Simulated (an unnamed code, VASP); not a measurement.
# C213N2 (N-V-N) in two plane-wave programs, part 2 of 2

One calculation is typed for both programs; each brings its own data sets. How far apart do they land? The cell is taken from a series of runs on this material, whose earlier steps may have relaxed, scaled, displaced or heated it; both programs get it as it stands.

VASP 6.6.1 and the unnamed code.

So far: The starting structure; the unnamed code: single point, PBE.

## 3. VASP: single point, PBE

Level of this step: PBE, spin-polarised from a ferromagnetic start; plane waves and PAW (C, N) (VASP).

The same cell, functional, mesh and smearing now go to VASP, with its own data sets.

Lines of VASP's logs that name or quote its potential files are left out.

INCAR reads:

```
SYSTEM = C213N2
PREC = Accurate
ENCUT = 520
EDIFF = 1E-06
NELM = 200
ISMEAR = -1
SIGMA = 0.01
LREAL = Auto
ALGO = Normal
GGA = PE
NBANDS = 581
ISPIN = 2
MAGMOM = 0 0 0 0 0 -0 -0 -0 0 0 0 0 0 -0 -0 0 0 0 0 0 0 0 -0 -0 0 0 0 0 0 -0 0 -0 0 0 0 0 -0 -0 0 0 0 0 0 0 0 0 -0 -0 0 0 0 0 0 0 -0 -0 0 0 0 0 0 0 -0 -0 0 0 0 0 0 0 -0 -0 0 0 0 0 -0 -0 -0 -0 0 0.01 0 0.01 -0 -0.01 -0 -0.01 0 0 0 0.03 0 -0 -0 -0 0 0.01 0.01 0 -0 -0.01 -0.01 -0 0.31 0.31 -0 -0.01 -0.01 0.01 0 0 0.01 -0 -0 -0 -0 0 0 0.03 0 0 -0 -0 -0 0.01 0 0.01 0 -0 -0 -0 -0 0 0 0 0 -0 0 -0 -0 0 0 0 0 0 -0 -0 -0 0 0.03 0 0 0 -0 -0 -0 0 0 0 0 0 -0 0 -0 0 0.03 0 0 0 -0 -0 -0 0.01 0.01 0 0 -0 -0 -0 -0 0.03 0 0 0 0 -0 0 -0 0 0 0 0 0 -0 -0 0 0.03 0 0 0 0 -0 -0 0 0 0 0 0 0 0 0 0 0.05 0.05
LORBIT = 11
LWAVE = .FALSE.
LCHARG = .FALSE.
ISIF = 2
NUPDOWN = 2
LASPH = .TRUE.
GGA_COMPAT = .FALSE.
```

POSCAR reads:

```
C213N2
1.0
   10.7146870143      0.0000000000      0.0000000000
    0.0000000000     10.7146870143      0.0000000000
    0.0000000000      0.0000000000     10.7146870143
C N
213 2
Direct
    0.9999785457      0.9998313528      0.0000286200
    0.9998070234      0.1663568600      0.1665541551
[... 9 atom lines left out ...]
    0.1660888566      0.1657736041      0.3328799605
[... 3 atom lines left out ...]
    0.2513141873      0.2505597353      0.4133191523
[... 10 atom lines left out ...]
    0.1660888441      0.3326826719      0.1659708801
[... 3 atom lines left out ...]
    0.2513141620      0.4131218756      0.2507569844
[... 3 atom lines left out ...]
    0.1691637493      0.3351222562      0.4982304501
    0.1691637537      0.4980331630      0.3353195401
    0.0838509627      0.4165776998      0.4167749950
[... 1 atom line left out ...]
    0.2513141939      0.4200335579      0.5827929629
    0.2513141659      0.5825957138      0.4202308274
[... 3 atom lines left out ...]
    0.1660888523      0.5004727403      0.6675790938
[... 14 atom lines left out ...]
    0.1660888454      0.6673818195      0.5006700226
[... 14 atom lines left out ...]
    0.3330207296      0.1652691842      0.1654664677
[... 3 atom lines left out ...]
    0.4136268054      0.2496642213      0.2498615091
[... 3 atom lines left out ...]
    0.3343136871      0.1678666343      0.4985813947
[... 1 atom line left out ...]
    0.4988046115      0.1674942543      0.3338734485
    0.4167452018      0.0834526110      0.4165680365
    0.4177087469      0.2514273937      0.5819252879
[... 1 atom line left out ...]
    0.5822551562      0.2510384384      0.4171674365
[... 3 atom lines left out ...]
    0.5001054269      0.1657882458      0.6675644512
[... 5 atom lines left out ...]
    0.3343136443      0.4983841066      0.1680638803
    0.4988046050      0.3336761160      0.1676915131
[... 1 atom line left out ...]
    0.4167452031      0.4163707357      0.0836498989
    0.4177086210      0.5817280704      0.2516246039
    0.5822551942      0.4169700079      0.2512356893
[... 1 atom line left out ...]
    0.5078584607      0.3259587906      0.5073938903
    0.5078585935      0.5071967904      0.3261558842
    0.4136268295      0.5834911923      0.5836884758
    0.5822551586      0.4161852601      0.5823142357
    0.5822551953      0.5821169840      0.4163826816
    0.3343136919      0.3347712909      0.6654860678
[... 2 atom lines left out ...]
    0.4988046218      0.4994792568      0.6658584413
    0.4167452024      0.4167846564      0.7499000686
[... 5 atom lines left out ...]
    0.5001054706      0.6673672250      0.1659854623
[... 5 atom lines left out ...]
    0.3343136538      0.6652888147      0.3349685727
[... 1 atom line left out ...]
    0.4988046192      0.6656611850      0.4996765826
[... 1 atom line left out ...]
    0.4167452013      0.7497027790      0.4169819525
[... 20 atom lines left out ...]
    0.6674717448      0.1656727351      0.5001241584
[... 15 atom lines left out ...]
    0.6674718031      0.4999268860      0.1658699772
[... 6 atom lines left out ...]
    0.6661709883      0.3335843040      0.3337816597
    0.6661710046      0.4995710397      0.4997683929
[... 2 atom lines left out ...]
    0.7496725021      0.4165776926      0.4167749994
[... 3 atom lines left out ...]
    0.6674717463      0.3332285500      0.6676799674
[... 15 atom lines left out ...]
    0.6674718097      0.6674827208      0.3334258163
[... 15 atom lines left out ...]
    0.3285145635      0.3262823584      0.3264795685
    0.3285145600      0.5068731370      0.5070703492
```

KPOINTS reads:

```
Automatic mesh
0
Gamma
1 1 1
0 0 0
```

The projector-augmented-wave data sets are C and N (PBE family, release 64).

On the command line:

```console
> export OMP_NUM_THREADS=3
> mpirun -np 1 vasp_gam
```

What it wrote:

```text
[banner, memory and clock lines left out]
running    1 mpi-ranks, on    1 nodes
[...]
Offloading initialized ...    1 GPUs detected
[...]
LDA part: xc-table for (Slater+PW92), standard interpolation
 POSCAR, INCAR and KPOINTS ok, starting setup
[...]
entering main loop
       N       E                     dE             d eps       ncg     rms          rms(c)
DAV:   1     0.618131332321E+04    0.61813E+04   -0.52528E+05  2324   0.155E+03
DAV:   2    -0.141580064170E+04   -0.75971E+04   -0.71177E+04  3054   0.354E+02
DAV:   3    -0.199919915033E+04   -0.58340E+03   -0.57662E+03  2920   0.932E+01
DAV:   4    -0.201337291201E+04   -0.14174E+02   -0.14105E+02  2912   0.158E+01
[...]
DAV:  14    -0.194626253722E+04   -0.83610E-04   -0.63401E-05  2776   0.133E-02    0.133E-02
DAV:  15    -0.194626254233E+04   -0.51094E-05   -0.10612E-05  2824   0.528E-03    0.528E-03
DAV:  16    -0.194626254172E+04    0.61131E-06   -0.11517E-06  1912   0.165E-03
   1 F= -.19462625E+04 E0= -.19462625E+04  d E =-.220433E-11  mag=     2.0000
```

From OUTCAR (step 3):

```text
 magnetization (x)
# of ion       s       p       d       tot
------------------------------------------
    1        0.000   0.000   0.000   0.001
    2        0.000   0.000   0.000   0.000
    3        0.000   0.000   0.000   0.000
    4        0.000   0.000   0.000   0.000
    5       -0.000   0.000   0.000   0.000
    6       -0.000  -0.000   0.000  -0.000
[...]
213       -0.000   0.000   0.000   0.000
  214        0.008   0.050   0.000   0.058
  215        0.008   0.050   0.000   0.058
--------------------------------------------------
tot          0.138   1.130   0.000   1.267
```

The run ends at a pressure of 0.73 GPa, with forces up to 0.26 eV/Å.

## 4. Comparison

Known differences besides the potentials themselves: VASP starts from the moments at which the unnamed code ended; the cutoff is 420 eV in the unnamed code and 520 eV in VASP (PREC = Accurate, projectors in real space); site moments are counted in spheres of each program's own size. Total energies have different zeros and are not compared.

The two programs side by side:

| quantity | unnamed code | VASP | difference |
| --- | --- | --- | --- |
| total moment, fixed by the input (μB) | 2.00 | 2.00 | 0.00 |
| moment on C106 (μB) | 0.31 | 0.42 | -0.11 |
| moment on C105 (μB) | 0.31 | 0.42 | -0.11 |
| moment on N214 (μB) | 0.05 | 0.06 | -0.01 |
| moment on N215 (μB) | 0.05 | 0.06 | -0.01 |

Forces on 10 of the 215 atoms, those with the largest forces and the largest differences (eV/Å; atoms numbered as in POSCAR):

| atom | unnamed code x, y, z | VASP x, y, z |
| --- | --- | --- |
| C78 | -0.032, -0.054, -0.054 | -0.005, -0.053, -0.053 |
| C86 | -0.116, -0.158, 0.158 | -0.124, -0.161, 0.161 |
| C88 | 0.145, -0.160, -0.112 | 0.150, -0.167, -0.119 |
| C102 | -0.116, 0.158, -0.158 | -0.124, 0.161, -0.161 |
| C103 | 0.145, -0.112, -0.160 | 0.150, -0.119, -0.167 |
| C106 | -0.003, 0.084, -0.084 | -0.019, 0.069, -0.069 |
| C107 | -0.032, 0.054, 0.054 | -0.005, 0.053, 0.053 |
| C108 | 0.145, 0.112, 0.160 | 0.150, 0.119, 0.167 |
| C109 | 0.145, 0.160, 0.112 | 0.150, 0.167, 0.119 |
| N214 | 0.075, 0.104, 0.104 | 0.074, 0.106, 0.106 |

The forces differ by 4.0 meV/Å r.m.s., which is 13.4 % of the r.m.s. force of 0.030 eV/Å (both taken over all components).

## 5. Results

```yaml
r_m_s_force_difference_single_point_pbe: 4.0 meV/Å
```

The r.m.s. force difference is 4.0 meV/Å (single point, PBE), within the 12 meV/Å picked in this series as the mark of a large difference. How closely two codes agree says nothing of how well the functional describes the real material.

[Lines on the potential files, build, host, timing and source positions are cut from VASP's logs without a mark.]

[Logs are printed without paths, hosts, clocks, repeated set-up lines and the standing remarks that a program may print on its own settings, such as how far it seeks lower states.]

[Hosts, paths, dates, database ids (printed as entryN), source tags and the programs' standing remarks are cut or masked in the printed files.]

[VASP runs that did not converge can be left out without a line of their own.]
